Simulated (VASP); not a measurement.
Input:

```xyz
6
Lattice="4.6878 0.0000 0.0000 0.0000 4.6878 0.0000 0.0000 0.0000 3.2154" Properties=species:S:1:pos:R:3 pbc="T T T"
Mn     0.0000     0.0000     0.0000
Mn     2.3439     2.3439     1.6077
F      1.4166     1.4166     0.0000
F      3.7605     0.9273     1.6077
F      0.9273     3.7605     1.6077
F      3.2713     3.2713     0.0000
```
Starting moments (μB, in the order of the record's atoms Mn Mn F F F F): 4.5 -4.5 0.0 0.0 0.0 0.0.

Level of theory: PBEsol GGA, VASP's PBE PAW potentials (set 64) (plane waves; VASP). Settings: 620 eV cut-off, 5×5×7 Γ-centred mesh, Gaussian smearing of 0.050 eV, potentials Mn_pv F.

Energy and stress use the plane-wave basis of the starting cell.

Problem. The ions, cell shape and volume at an external pressure of 20.0 GPa are relaxed. What does this cell relax into?

Solution. 
```xyz
6
Lattice="4.5596 0.0000 0.0000 0.0000 4.5596 0.0000 0.0000 0.0000 3.1879" Properties=species:S:1:pos:R:3 pbc="T T T"
Mn     0.0000     0.0000     3.1879
Mn     2.2798     2.2798     1.5939
F      1.3831     1.3831     0.0000
F      3.6628     0.8967     1.5939
F      0.8967     3.6628     1.5939
F      3.1765     3.1765     0.0000
```
Space group P4_2/mnm (136), at a tolerance of 0.03 Å. The cell ends with 0.00 μB, on the sites 4.44 -4.44 -0.03 0.03 0.03 -0.03 μB.

Problem. How do energy and volume change from the first to the last step?

Solution. The energy (σ→0) changes by +67.3 meV/atom and the volume by -6.2 %, in 11 ionic steps.

The compound is MnF2 in the rutile structure. This run relaxes it under an external pressure of 20 GPa. Symmetry was kept, so distortions that lower it aren't found.
